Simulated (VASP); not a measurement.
These are PBEsol GGA, VASP's PBE PAW potentials (set 64) (plane waves; VASP) values and carry that method's errors.

VASP input:

INCAR:
```
ALGO = Normal
CSHIFT = 0.1
EDIFF = 1E-7
ENCUT = 400
GGA = PS
ISMEAR = 0
LASPH = .TRUE.
LCHARG = .FALSE.
LMAXMIX = 4
LOPTICS = .TRUE.
LREAL = .FALSE.
LWAVE = .FALSE.
NBANDS = 48
NEDOS = 1001
NELM = 100
PREC = Accurate
SIGMA = 0.01
SYSTEM = SrCl2
```

### POSCAR
```
SrCl2
4.8933290
  0.0000000000   0.7071068463   0.7071068463
  0.7071068463   0.0000000000   0.7071068463
  0.7071068463   0.7071068463   0.0000000000
Sr Cl
1 2
direct
  0.0000000000   0.0000000000   0.0000000000
  0.2500000000   0.2500000000   0.2500000000
  0.7500000000   0.7500000000   0.7500000000
```

**KPOINTS**
```
Automatic mesh
0
Gamma
7 7 7
0 0 0
```

POTCAR, in this order: Sr_sv Cl (PBE.64 set). Program: vasp_std.

Output of the run:

**OSZICAR**
```
       N       E                     dE             d eps       ncg     rms          rms(c)
DAV:   1     0.107150801427E+03    0.10715E+03   -0.80190E+03  1920   0.363E+02
DAV:   2    -0.869791672504E+01   -0.11585E+03   -0.11047E+03  2312   0.114E+02
DAV:   3    -0.134602722534E+02   -0.47624E+01   -0.47116E+01  2448   0.202E+01
DAV:   4    -0.135613792172E+02   -0.10111E+00   -0.10102E+00  2448   0.249E+00
DAV:   5    -0.135623465709E+02   -0.96735E-03   -0.96732E-03  2368   0.230E-01    0.148E+01
DAV:   6    -0.133356633348E+02    0.22668E+00   -0.14896E-01  2280   0.146E+00    0.919E+00
DAV:   7    -0.133383648184E+02   -0.27015E-02   -0.13843E-01  2616   0.128E+00    0.156E+00
DAV:   8    -0.133396580819E+02   -0.12933E-02   -0.16710E-02  2296   0.397E-01    0.266E-01
DAV:   9    -0.133410441674E+02   -0.13861E-02   -0.10294E-03  2328   0.983E-02    0.890E-02
DAV:  10    -0.133420171546E+02   -0.97299E-03   -0.31966E-04  2136   0.462E-02    0.248E-02
DAV:  11    -0.133422099430E+02   -0.19279E-03   -0.84412E-05  2272   0.234E-02    0.254E-02
DAV:  12    -0.133422283756E+02   -0.18433E-04   -0.81788E-06  2344   0.823E-03    0.828E-03
DAV:  13    -0.133422320434E+02   -0.36678E-05   -0.22277E-06  2184   0.353E-03    0.141E-03
DAV:  14    -0.133422323294E+02   -0.28601E-06   -0.23939E-07  2296   0.125E-03    0.198E-03
DAV:  15    -0.133422323476E+02   -0.18216E-07   -0.16231E-08  2192   0.328E-04
   1 F= -.13342232E+02 E0= -.13342232E+02  d E =-.640194E-19
 imaginary and real dielectric function
```

OUTCAR:
```
------------------------ aborting loop because EDIFF is reached ----------------------------------------
  FORCE on cell =-STRESS in cart. coord.  units (eV):
  Direction    XX          YY          ZZ          XY          YZ          ZX
  --------------------------------------------------------------------------------------
  Total       -0.0365802     -0.0365802     -0.0365802     -0.0000000      0.0000000     -0.0000000
  in kB       -0.7073882     -0.7073882     -0.7073882     -0.0000000      0.0000000     -0.0000000
  external PRESSURE =      -0.7073882 kB  Pullay stress =       0.0000000 kB
  volume of cell :       82.85
      direct lattice vectors                 reciprocal lattice vectors
     0.000000000  3.460106437  3.460106437    -0.144504225  0.144504225  0.144504225
     3.460106437  0.000000000  3.460106437     0.144504225 -0.144504225  0.144504225
     3.460106437  3.460106437  0.000000000     0.144504225  0.144504225 -0.144504225
 POSITION                                       TOTAL-FORCE (eV/Angst)
 -----------------------------------------------------------------------------------
      0.00000      0.00000      0.00000        -0.000000      0.000000     -0.000000
      1.73005      1.73005      1.73005         0.000000     -0.000000      0.000000
      5.19016      5.19016      5.19016        -0.000000      0.000000      0.000000
 -----------------------------------------------------------------------------------
    total drift:                                0.000000     -0.000000      0.000000
  FREE ENERGIE OF THE ION-ELECTRON SYSTEM (eV)
  ---------------------------------------------------
  free  energy   TOTEN  =       -13.3422323476 eV

  energy  without entropy=      -13.3422323476  energy(sigma->0) =      -13.34223235

 plasma frequency squared (from intraband transitions) (eV^2)
  --------------------------------------------------------------------------------------
       0.000      -0.000      -0.000
      -0.000       0.000      -0.000
      -0.000      -0.000       0.000

 plasma frequency squared (from interband transitions, int dw w eps(2)(w)) (eV^2)
  --------------------------------------------------------------------------------------
     344.917       0.000       0.000      -0.000      -0.000      -0.000
       0.000       0.000     344.917       0.000       0.000      -0.000
      -0.000       0.000       0.000       0.000     344.917       0.000
```
(Selected blocks of OUTCAR.)

The compound is SrCl2 in the fluorite structure. It was relaxed first.
